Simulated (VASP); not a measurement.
Calculation: PBEsol GGA, VASP's PBE PAW potentials (set 64) (plane waves; VASP).

VASP input:

**POSCAR**
```
HfS2
1
    1.7944365043    -3.1080549880     0.0000000000
    1.7944365043     3.1080549880    -0.0000000000
   -0.0000000000    -0.0000000000     5.9232833877
Hf S
1 2
Direct
  0.0000000000   0.0000000000   0.0000000000
  0.3333330000   0.6666670000   0.2441744056
  0.6666670000   0.3333330000   0.7558255944
```

**INCAR**
```
# general
SYSTEM  =HfS2
PREC    =Accurate
ENCUT   =400
LREAL   =.FALSE.
LASPH   =.TRUE.

# electronic loop
EDIFF   =1E-8
NELM    =100
ALGO    =Normal
LMAXMIX =6

# smearing
ISMEAR  =0
SIGMA   =0.01

# functional
GGA     =PS

# ions
IBRION  =8
NSW     =1

# output
LWAVE   =.FALSE.
LCHARG  =.FALSE.

# other
LEPSILON=.TRUE.
```

File KPOINTS:
```
Automatic mesh
0
Gamma
9 9 5
0 0 0
```

POTCAR, in this order: Hf_pv S (PBE.64 set). Program: vasp_std.

Output

File OUTCAR:
```


 HEAD OF MICROSCOPIC STATIC DIELECTRIC TENSOR (INDEPENDENT PARTICLE, excluding Hartree and local field effects)
 ------------------------------------------------------
          12.134762     0.000000     0.000000
           0.000000    12.134760    -0.000000
           0.000000     0.000000     8.060852
 ------------------------------------------------------

 MACROSCOPIC STATIC DIELECTRIC TENSOR (including local field effects in DFT)
 ------------------------------------------------------
          11.357702     0.000000     0.000000
           0.000000    11.357701    -0.000000
           0.000000     0.000000     5.375923
 ------------------------------------------------------

 PIEZOELECTRIC TENSOR (including local field effects)  for field in x, y, z        (e  Angst)
          XX          YY          ZZ          XY          YZ          ZX
  --------------------------------------------------------------------------------
  x     0.00000     0.00000     0.00000     0.00000     0.00000     0.00000
  y     0.00000     0.00000     0.00000     0.00000     0.00000     0.00000
  z     0.00000     0.00000     0.00000     0.00000     0.00000     0.00000

 PIEZOELECTRIC TENSOR (including local field effects)  for field in x, y, z        (C/m^2)
          XX          YY          ZZ          XY          YZ          ZX
  --------------------------------------------------------------------------------
  x     0.00000     0.00000     0.00000     0.00000     0.00000     0.00000
  y     0.00000     0.00000     0.00000     0.00000     0.00000     0.00000
  z     0.00000     0.00000     0.00000     0.00000     0.00000     0.00000

 BORN EFFECTIVE CHARGES (including local field effects) (in |e|, cummulative output)
 ---------------------------------------------------------------------------------
 ion    1
    1     6.94474     0.00000     0.00000
    2     0.00000     6.94474     0.00000
    3    -0.00000     0.00000     1.87448
 ion    2
    1    -3.47237     0.00000     0.00000
    2     0.00000    -3.47237     0.00000
    3     0.00000     0.00000    -0.93724
 ion    3
    1    -3.47237     0.00000     0.00000
    2     0.00000    -3.47237     0.00000
    3    -0.00000     0.00000    -0.93724

   1 f  =    9.758832 THz    61.316553 2PiTHz  325.519612 cm-1    40.359270 meV

   2 f  =    9.194959 THz    57.773630 2PiTHz  306.710809 cm-1    38.027277 meV

   3 f  =    7.760897 THz    48.763154 2PiTHz  258.875661 cm-1    32.096477 meV

   4 f  =    7.760897 THz    48.763151 2PiTHz  258.875644 cm-1    32.096475 meV

   5 f  =    4.549536 THz    28.585579 2PiTHz  151.756193 cm-1    18.815362 meV

   6 f  =    4.549536 THz    28.585577 2PiTHz  151.756183 cm-1    18.815360 meV

   7 f/i=    0.000812 THz     0.005101 2PiTHz    0.027078 cm-1     0.003357 meV

   8 f/i=    0.004400 THz     0.027649 2PiTHz    0.146784 cm-1     0.018199 meV

   9 f/i=    0.004400 THz     0.027649 2PiTHz    0.146784 cm-1     0.018199 meV

 MACROSCOPIC STATIC DIELECTRIC TENSOR IONIC CONTRIBUTION
 ------------------------------------------------------
          32.999738     0.000000    -0.000000
           0.000000    32.999733     0.000000
          -0.000000     0.000000     0.589698
 ------------------------------------------------------

 ELASTIC MODULI CONTR FROM IONIC RELAXATION (kBar)
 Direction    XX          YY          ZZ          XY          YZ          ZX
 --------------------------------------------------------------------------------
 XX        -504.4657   -320.5276   -687.7751     -0.0000   -272.6659     -0.0000
 YY        -320.5276   -504.4656   -687.7750     -0.0000    272.6659     -0.0000
 ZZ        -687.7751   -687.7750  -1146.7597     -0.0000     -0.0000     -0.0000
 XY          -0.0000     -0.0000     -0.0000    -91.9690     -0.0000   -251.9998
 YZ        -272.6659    272.6659     -0.0000     -0.0000   -808.3885     -0.0000
 ZX          -0.0000     -0.0000     -0.0000   -251.9998     -0.0000   -690.4926
 --------------------------------------------------------------------------------

 PIEZOELECTRIC TENSOR IONIC CONTR  for field in x, y, z        (C/m^2)
          XX          YY          ZZ          XY          YZ          ZX
  --------------------------------------------------------------------------------
  x    -0.00000     0.00000    -0.00000     0.00000    -0.00000     0.00000
  y    -0.00000    -0.00000    -0.00000     0.00000    -0.00000     0.00000
  z     0.00000     0.00000     0.00000     0.00000    -0.00000     0.00000
```
(Selected blocks of OUTCAR.)

The dielectric response may not be converged in the k-mesh; for small gaps it tends to come out too large. Tensors are in the Cartesian frame of the cell as typed. Without a dispersion term in the relaxation, distances and binding between the weakly bound layers, chains or molecules are unreliable, and so is what depends on them.

The compound is HfS2 in the 1T layered structure. It was relaxed first.
